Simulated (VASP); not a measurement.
Results of a VASP single-point calculation on KCaCl3 (strained cubic perovskite)

POSCAR

```
K  Ca Cl
 1.0000000000000000
     5.2690829033000002    0.0000000000000000    0.0000000000000000
     0.0000000000000000    5.2690829033000002    0.0000000000000000
     0.0000000000000000    0.0000000000000000    5.2690829033000002
 K   Ca  Cl
   1   1   3
Cartesian
  0.0000000000000000  0.0000000000000000  0.0000000000000000
  2.6345414516500001  2.6345414516500001  2.6345414516500001
  2.6345414516500001  2.6345414516500001  0.0000000000000000
  2.6345414516500001  0.0000000000000000  2.6345414516500001
  0.0000000000000000  2.6345414516500001  2.6345414516500001
```

| Property | Result |
| --- | --- |
| gap between bands v and c | 5.62 eV |
| least direct gap | 5.91 eV |

Band v is the last that the valence electrons fill when counted band by band, and c is the next. Levels in eV from the top of v:

| point | v−1 | v | c | c+1 |
| --- | --- | --- | --- | --- |
| Γ | -0.29 | -0.29 | 5.62 | 6.30 |
| X | -0.40 | -0.40 | 6.49 | 7.51 |
| M | -0.92 | -0.01 | 7.65 | 7.65 |
| R | 0.00 | 0.00 | 7.16 | 8.24 |

**Question.** Which of these levels of theory gave these results?
A. HSE06
B. PBE
C. PBE with spin–orbit coupling
D. PBE0
E. r²SCAN
F. PBEsol
G. LDA

**Answer.** E.

The INCAR was:

```
ISMEAR = 0
LASPH = .TRUE.
NSW = 0
LCHARG = .FALSE.
IBRION = -1
EDIFF = 1E-7
NBANDS = 28
PREC = Accurate
LREAL = .FALSE.
LWAVE = .FALSE.
ALGO = Normal
SIGMA = 0.01
ENCUT = 520
ISIF = 2
NELM = 120
METAGGA = R2SCAN
```

The r2SCAN single point behind this (5 atoms in its input) needed 3 min on one MPI rank of Intel Xeon Platinum 8488C. Command: `mpirun -np 1 vasp_std`. The host was shared, so the time is rough.
